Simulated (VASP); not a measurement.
Consider the following.

```xyz
2
Lattice="0.0000 2.4524 2.4524 2.4524 0.0000 2.4524 2.4524 2.4524 0.0000" Properties=species:S:1:pos:R:3 pbc="T T T"
Y      0.0000     0.0000     0.0000
N      2.4524     2.4524     2.4524
```

Method: PBE GGA, VASP's PBE PAW potentials (set 64) (plane waves; VASP). Numerical set-up: 600 eV cut-off, 8×8×8 Γ-centred mesh, Gaussian smearing of 0.050 eV, potentials Y_sv N.

Stress in GPa, positive for a compressed cell; the cube axes lie along x, y and z, and the ions stay on their sites.

| strain | σxx | σyy | σzz |
|---|---|---|---|
| none | -0.11 | -0.11 | -0.11 |
| εzz = +1.5 % | -1.30 | -1.30 | -4.40 |
| εxx = +0.5 %, εyy = +0.5 %, εzz = +0.5 % | -2.42 | -2.42 | -2.42 |
| εxx = +1.5 %, εyy = +1.5 %, εzz = +1.5 % | -6.58 | -6.58 | -6.58 |

**Question.** Fit C11 and C12 to these rows, and predict the stress for εxx = -4.0 %, εyy = -4.0 %, εzz = -4.0 %.

**Answer.** Least squares on Δσ_i = −C11 ε_i − C12 (ε_j + ε_k) over all components shown gives C11 = 283 GPa and C12 = 76 GPa, and so σxx, σyy, σzz = 17.30, 17.30, 17.30 GPa. The run gave 25.01, 25.01, 25.01 GPa; the difference holds the non-linear terms and numerical noise.

Left out are shears, moved atoms, failed runs and, from the fit, strains over 2.5 %.

The compound is YN in the rock salt structure.
